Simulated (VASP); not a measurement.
# TlReO3 (Pm-3m) in VASP: notebook

The runs below take TlReO3 through single point, relaxation of cell and atoms, with PBEsol.

All numbers are computed with VASP 6.6.1; they aren't measurements. Logs are shortened: lines on timing, memory, paths and dates and some standing lists are left out, and cuts for length are marked.

## 1. The cell of the first run

Symmetry: Pm-3m, No. 221, cubic system. The conventional cell has a = 3.939 Å, b = 3.939 Å, c = 3.939 Å, α = 90.00°, β = 90.00°, γ = 90.00°. Tl (site symmetry m-3m) has 12 O at 2.79 Å and 8 Re at 3.41 Å within 3.7 Å. Within 2.6 Å of Re (site symmetry m-3m) lie 6 O at 1.97 Å. O (site symmetry 4/mmm) has 2 Re at 1.97 Å within 2.6 Å.

## 2. Single point, PBEsol

Contents of INCAR:

```
SYSTEM = TlReO3
PREC = Accurate ; ENCUT = 520
EDIFF = 1E-6 ; ISMEAR = -1
SIGMA = 0.02 ; LREAL = .False.
LASPH = .True. ; NELM = 80
ALGO = Normal ; ISIF = 2
LWAVE = .False. ; LCHARG = .False.
GGA = PS ; NBANDS = 27
```

Contents of KPOINTS:

```
regular mesh
0
Gamma
  6 6 6
  0 0 0
```

Contents of POSCAR:

```
TlReO3
1.0
    3.9391898502      0.0000000000      0.0000000000
    0.0000000000      3.9391898502      0.0000000000
    0.0000000000      0.0000000000      3.9391898502
Tl Re O
1 1 3
Direct
    0.0000000000      0.0000000000      0.0000000000
    0.5000000000      0.5000000000      0.5000000000
    0.5000000000      0.5000000000      0.0000000000
    0.5000000000      0.0000000000      0.5000000000
    0.0000000000      0.5000000000      0.5000000000
```

Potentials or basis: VASP PAW PBE potentials, release 64 (Tl_d, Re, O).

Started as:

```bash
$ cat potpaw_PBE.64/Tl_d/POTCAR potpaw_PBE.64/Re/POTCAR potpaw_PBE.64/O/POTCAR > POTCAR
$ mpirun -np 1 vasp_std > vasp.out
```

OUTCAR:

```text
SYSTEM = TlReO3
   PREC = Accurate
   ENCUT = 520
   EDIFF = 1E-6
   ISMEAR = -1
   LREAL = .False.
   LASPH = .True.
   NELM = 80
   ISIF = 2
   GGA = PS

 ion  position               nearest neighbor table
   1  0.000  0.000  0.000-   3 2.79   4 2.79   5 2.79   4 2.79   5 2.79   3 2.79   5 2.79   5 2.79
                             3 2.79   4 2.79   4 2.79   3 2.79   2 3.41   2 3.41   2 3.41   2 3.41
   2  0.500  0.500  0.500-   3 1.97   4 1.97   5 1.97   3 1.97   4 1.97   5 1.97   1 3.41   1 3.41
                             1 3.41   1 3.41   1 3.41   1 3.41   1 3.41   1 3.41
   3  0.500  0.500  0.000-   2 1.97   2 1.97   1 2.79   1 2.79   1 2.79   1 2.79
   4  0.500  0.000  0.500-   2 1.97   2 1.97   1 2.79   1 2.79   1 2.79   1 2.79
   5  0.000  0.500  0.500-   2 1.97   2 1.97   1 2.79   1 2.79   1 2.79   1 2.79

  LATTYP: Found a simple cubic cell.
 ALAT       =     3.9391898502

  Lattice vectors:

 A1 = (   3.9391898502,   0.0000000000,   0.0000000000)
 A2 = (   0.0000000000,   3.9391898502,   0.0000000000)
 A3 = (   0.0000000000,   0.0000000000,   3.9391898502)

Analysis of symmetry for initial positions (statically):
=====================================================================
 Subroutine PRICEL returns:
 Original cell was already a primitive cell.

 Routine SETGRP: Setting up the symmetry group for a
 simple cubic supercell.

 Subroutine GETGRP returns: Found 48 space group operations
 (whereof 48 operations were pure point group operations)
 out of a pool of 48 trial point group operations.

The static configuration has the point symmetry O_h .

Analysis of symmetry for dynamics (positions and initial velocities):
=====================================================================
 Subroutine PRICEL returns:
 Original cell was already a primitive cell.

 Routine SETGRP: Setting up the symmetry group for a
 simple cubic supercell.

 Subroutine GETGRP returns: Found 48 space group operations
 (whereof 48 operations were pure point group operations)
 out of a pool of 48 trial point group operations.

The dynamic configuration has the point symmetry O_h .

 Subroutine INISYM returns: Found 48 space group operations
 (whereof 48 operations are pure point group operations),
 and found     1 'primitive' translations

----------------------------------------------------------------------------------------

                                     Primitive cell

  volume of cell :      61.1253

  direct lattice vectors                    reciprocal lattice vectors
     3.939189850  0.000000000  0.000000000     0.253859306  0.000000000  0.000000000
     0.000000000  3.939189850  0.000000000     0.000000000  0.253859306  0.000000000
     0.000000000  0.000000000  3.939189850     0.000000000  0.000000000  0.253859306

  length of vectors
     3.939189850  3.939189850  3.939189850     0.253859306  0.253859306  0.253859306

  position of ions in fractional coordinates (direct lattice)
     0.000000000  0.000000000  0.000000000
     0.500000000  0.500000000  0.500000000
     0.500000000  0.500000000  0.000000000
     0.500000000  0.000000000  0.500000000
     0.000000000  0.500000000  0.500000000

  ion indices of the primitive-cell ions
   primitive index   ion index
                 1           1
                 2           2
                 3           3
                 4           4
                 5           5

----------------------------------------------------------------------------------------

 KPOINTS: regular mesh

Automatic generation of k-mesh.
 Grid dimensions read from file:
 generate k-points for:    6    6    6

 Generating k-lattice:

  Cartesian coordinates                     Fractional coordinates (reciprocal lattice)
     0.042309884  0.000000000  0.000000000     0.166666667  0.000000000  0.000000000
     0.000000000  0.042309884  0.000000000     0.000000000  0.166666667  0.000000000
     0.000000000  0.000000000  0.042309884     0.000000000  0.000000000  0.166666667

  Length of vectors
     0.042309884  0.042309884  0.042309884

  Shift w.r.t. Gamma in fractional coordinates (k-lattice)
     0.000000000  0.000000000  0.000000000

 Subroutine IBZKPT returns following result:
 ===========================================

 Found     20 irreducible k-points:

 Following reciprocal coordinates:
            Coordinates               Weight
  0.000000  0.000000  0.000000      1.000000
  0.166667  0.000000  0.000000      6.000000
  0.333333  0.000000  0.000000      6.000000
  0.500000  0.000000  0.000000      3.000000
  0.166667  0.166667  0.000000     12.000000
  0.333333  0.166667  0.000000     24.000000
[... 12 lines left out ...]
  0.500000  0.500000  0.333333      6.000000
  0.500000  0.500000  0.500000      1.000000
   k-points           NKPTS =     20   k-points in BZ     NKDIM =     20   number of bands    NBANDS=     27
   number of dos      NEDOS =    301   number of ions     NIONS =      5
   total plane-waves  NPLWV =  27000
   dimension x,y,z NGX =    30 NGY =   30 NGZ =   30
   dimension x,y,z NGXF=    60 NGYF=   60 NGZF=   60
   ions per type =               1   1   3
   NGX,Y,Z   is equivalent  to a cutoff of  12.66, 12.66, 12.66 a.u.
   NGXF,Y,Z  is equivalent  to a cutoff of  25.32, 25.32, 25.32 a.u.
 SYSTEM =  TlReO3
   PREC   = accura    normal or accurate (medium, high low for compatibility)
   ISTART =      0    job   : 0-new  1-cont  2-samecut
   ICHARG =      2    charge: 1-file 2-atom 10-const
   ISPIN  =      1    spin polarized calculation?
   LNONCOLLINEAR =      F non collinear calculations
   LSORBIT =      F    spin-orbit coupling
   LASPH  =      T    aspherical Exc in radial PAW
   ENCUT  =  520.0 eV  38.22 Ry    6.18 a.u.   7.32  7.32  7.32*2*pi/ulx,y,z
   NELM   =     80;   NELMIN=  2; NELMDL= -5     # of ELM steps
   EDIFF  = 0.1E-05   stopping-criterion for ELM
   LREAL  =      F    real-space projection
   EDIFFG = 0.1E-04   stopping-criterion for IOM
   NSW    =      0    number of steps for IOM
   IBRION =     -1    ionic relax: 0-MD 1-quasi-New 2-CG
   NFREE  =      0    steps in history (QN), initial steepest desc. (CG)
   ISIF   =      2    stress and relaxation
   ISYM   =      2    0-nonsym 1-usesym 2-fastsym
   POTIM  = 0.5000    time-step for ionic-motion
   TEBEG  =    0.0;   TEEND  =   0.0 temperature during run
   PSTRESS=    0.0 pullay stress
   NELECT =      38.0000    total number of electrons
   NUPDOWN=      -1.0000    fix difference up-down
   EMIN   =  10.00;   EMAX   =-10.00  energy-range for DOS
   EFERMI =   0.00;   METHOD = LEGACY
   ISMEAR =    -1;   SIGMA  =   0.02  broadening in eV -4-tet -1-fermi 0-gaus
   EFERMI_NEDOS =   21; number of points for ismear=-14 and -15
   IALGO  =     38    algorithm
   IMIX   =      4    mixing-type and parameters
     AMIX     =   0.40;   BMIX     =  1.00
     AMIX_MAG =   1.60;   BMIX_MAG =  1.00
  volume/ion in A,a.u.               =      12.23        82.50
  Fermi-wavevector in a.u.,A,eV,Ry     =   1.397212  2.640349 26.561330  1.952203
  Thomas-Fermi vector in A             =   2.520491
   LORBIT       =      0    0 simple, 1 ext, 2 COOP (PROOUT), +10 PAW based schemes
   GGA     = PS    functional components
   LHFCALC =     F    Hartree Fock is set to
   AEXX    =    0.0000 exact exchange contribution
   IVDW    =     0    specifies the selected vdW correction
   LEPSILON=     F    determine dielectric tensor
   LRPA    =     F    only Hartree local field effects (RPA)
 non-spin polarized calculation
  energy-cutoff  :      520.00
  volume of cell :       61.13
 maximum number of plane-waves:      1664
 NGX is ok and might be reduce to    30
   NGX = 15   NGY = 15   NGZ = 15

 number of electron      37.9999993 magnetization

 Free energy of the ion-electron system (eV)
  ---------------------------------------------------
  ext. energy  EPLUGINS =         0.00000000
  ---------------------------------------------------
  free energy    TOTEN  =       -37.60238927 eV

  energy without entropy =      -37.59515336  energy(sigma->0) =      -37.59877132

 E-fermi :   6.9820     XC(G=0): -12.1190

 val. band max:        6.9693775999   @ k =   0.5000   0.3333   0.0000
 cond. band min:       7.0052949286   @ k =   0.3333   0.3333   0.0000
 fundamental gap:      0.0359173286
 Fermi energy:         6.9819705394

 k-point     1 :       0.0000    0.0000    0.0000
  band No.  band energies     occupation
      1     -13.8325      2.00000
      2     -12.7437      2.00000
      3     -12.7437      2.00000
      4      -3.6840      2.00000
      5      -3.6840      2.00000
      6      -3.6193      2.00000
[... 19 lines left out ...]
     26      14.6337      0.00000
     27      14.8172      0.00000

 k-point     2 :       0.1667    0.0000    0.0000
  band No.  band energies     occupation
      1     -13.7096      2.00000
      2     -12.7331      2.00000
      3     -12.6446      2.00000
      4      -3.7333      2.00000
      5      -3.6706      2.00000
      6      -3.6706      2.00000
[... 19 lines left out ...]
     26      14.4191      0.00000
     27      15.5226      0.00000

 k-point     3 :       0.3333    0.0000    0.0000
  band No.  band energies     occupation
      1     -13.4917      2.00000
      2     -12.7115      2.00000
      3     -12.3737      2.00000
      4      -3.8309      2.00000
      5      -3.7682      2.00000
      6      -3.7682      2.00000
[... 19 lines left out ...]
     26      14.0090      0.00000
     27      16.9371      0.00000

 k-point     4 :       0.5000    0.0000    0.0000
  band No.  band energies     occupation
      1     -13.4000      2.00000
      2     -12.7004      2.00000
      3     -12.1926      2.00000
      4      -3.8791      2.00000
      5      -3.8146      2.00000
      6      -3.8146      2.00000
[... 19 lines left out ...]
     26      13.8174      0.00000
     27      17.9178      0.00000
[... 396 lines left out ...]
      4      -3.7178      2.00000
      5      -3.6880      2.00000
      6      -3.6261      2.00000
[... 19 lines left out ...]
     26      14.0498      0.00000
     27      17.3791      0.00000

 k-point    19 :       0.5000    0.5000    0.3333
  band No.  band energies     occupation
      1     -12.3682      2.00000
      2     -12.0946      2.00000
      3     -12.0946      2.00000
      4      -3.6310      2.00000
      5      -3.6310      2.00000
      6      -3.5946      2.00000
[... 19 lines left out ...]
     26      14.6488      0.00000
     27      16.7905      0.00000

 k-point    20 :       0.5000    0.5000    0.5000
  band No.  band energies     occupation
      1     -12.0935      2.00000
      2     -12.0935      2.00000
      3     -12.0935      2.00000
      4      -3.5316      2.00000
      5      -3.5316      2.00000
      6      -3.5316      2.00000
[... 19 lines left out ...]
     26      14.6514      0.00000
     27      16.4556      0.00000

------------------------ aborting loop because EDIFF is reached ----------------------------------------

  FORCE on cell =-STRESS in cart. coord.  units (eV):
  Direction    XX          YY          ZZ          XY          YZ          ZX
  --------------------------------------------------------------------------------------
  -------------------------------------------------------------------------------------
  Total        0.8977401      0.8977401      0.8977401     -0.0000000      0.0000000     -0.0000000
  in kB       23.5310050     23.5310050     23.5310050     -0.0000000      0.0000000     -0.0000000
  external PRESSURE =      23.5310050 kB  Pullay stress =       0.0000000 kB

 VOLUME and BASIS-vectors are now :
 -----------------------------------------------------------------------------
  energy-cutoff  :      520.00
  volume of cell :       61.13
      direct lattice vectors                 reciprocal lattice vectors
     3.939189850  0.000000000  0.000000000     0.253859306  0.000000000  0.000000000
     0.000000000  3.939189850  0.000000000     0.000000000  0.253859306  0.000000000
     0.000000000  0.000000000  3.939189850     0.000000000  0.000000000  0.253859306

 POSITION                                       TOTAL-FORCE (eV/Angst)
 -----------------------------------------------------------------------------------
      0.00000      0.00000      0.00000         0.000000      0.000000      0.000000
      1.96959      1.96959      1.96959         0.000000      0.000000      0.000000
      1.96959      1.96959      0.00000         0.000000      0.000000      0.000000
      1.96959      0.00000      1.96959         0.000000      0.000000      0.000000
      0.00000      1.96959      1.96959         0.000000      0.000000      0.000000
 -----------------------------------------------------------------------------------
    total drift:                                0.000000      0.000000     -0.000000

  FREE ENERGIE OF THE ION-ELECTRON SYSTEM (eV)
  ---------------------------------------------------
  free  energy   TOTEN  =       -37.6023892681 eV

  energy  without entropy=      -37.5951533650  energy(sigma->0) =      -37.59877132
```

Run time: 38 s. Hardware: 1 thread of AMD EPYC 7R13, shared host; peak memory 0.19 GiB.

What came out:

```
Free energy            : -37.6024 eV
Pressure               : 2.4 GPa
Band gap on the k mesh : zero (bands 19 and 20 overlap by 3.81 eV)
```

Levels at points of the mesh, in eV from the Fermi level:
```tsv
k point	band 15	band 16	band 17	band 18	band 19	band 20	band 21	band 22	band 23	band 24
(0.00, 0.00, 0.00)	-3.93	-3.75	-3.75	-3.75	-2.38	-2.38	-2.38	1.41	1.41	7.65
(0.50, 0.00, 0.00)	-3.90	-3.55	-3.55	-2.43	-0.81	0.56	0.56	1.41	2.23	4.53
(0.50, 0.50, 0.00)	-5.12	-5.05	-2.72	-1.98	0.60	0.60	1.82	2.59	4.45	4.45
(0.50, 0.50, 0.50)	-4.16	-2.81	-2.81	-2.81	1.42	1.42	1.42	6.23	6.23	6.23
```

Caveat: the PAW data sets were made with another functional, which shifts forces and pressure a little; spin-orbit coupling is left out, which moves the levels of the heavy elements.

(Continued in part 2 of 2.)

The gap in the log of VASP goes by the Fermi energy; the results here count the filled bands.